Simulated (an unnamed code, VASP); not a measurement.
ZrB in VASP and in the unnamed code

```
CELL_PARAMETERS angstrom
0.00000 2.30940 2.30940
2.30940 0.00000 2.30940
2.30940 2.30940 0.00000
ATOMIC_POSITIONS crystal
Zr 0.00000 0.00000 0.00000
B 0.50000 0.50000 0.50000
```

Change from the starting cell: volume scaled by 0.98.

Alike in both runs: task single point; functional PBEsol; k mesh 10 × 10 × 10; occupations fermi-dirac, width 0.05 eV; no spin polarisation.

|  | VASP | unnamed code |
| --- | --- | --- |
| version | VASP 6.6.1 | unnamed code |
| potentials or method | VASP PAW PBE potentials, release 64 (Zr_sv, B) | unnamed-code PAW |
| plane-wave cutoff (eV) | 520 | 420 |
| valence electrons in the cell | 15 | 15 |

The unnamed code gave:

```
gap on the k mesh at the Fermi level (eV) : none
pressure (GPa)                            : 34.9
```

**Question.** Which values does VASP return?

**Answer.** gap on the k mesh at the Fermi level (eV): none; pressure (GPa): 35.2.

A gap of «none» marks a metal or a gap that the smearing closes.

Caveats: the PAW data sets were made with another functional, which shifts forces and pressure a little (VASP); the PAW data sets come from PBE, with cores solved anew for the run's functional, which leaves a small shift of forces and pressure (unnamed code).

Run times:

- unnamed code: 1.2 s of wall time on 1 thread of an Intel Xeon at 2.3 GHz, started by `dft run input.yaml --threads 1 --pin off --max-ram 3584MiB --backend cpu --events-out ev --progress --plain --runs-dir out`.

Each run was timed once on a shared host, so it is rough. A time includes anything else that the run computed. The unnamed code was a development build.
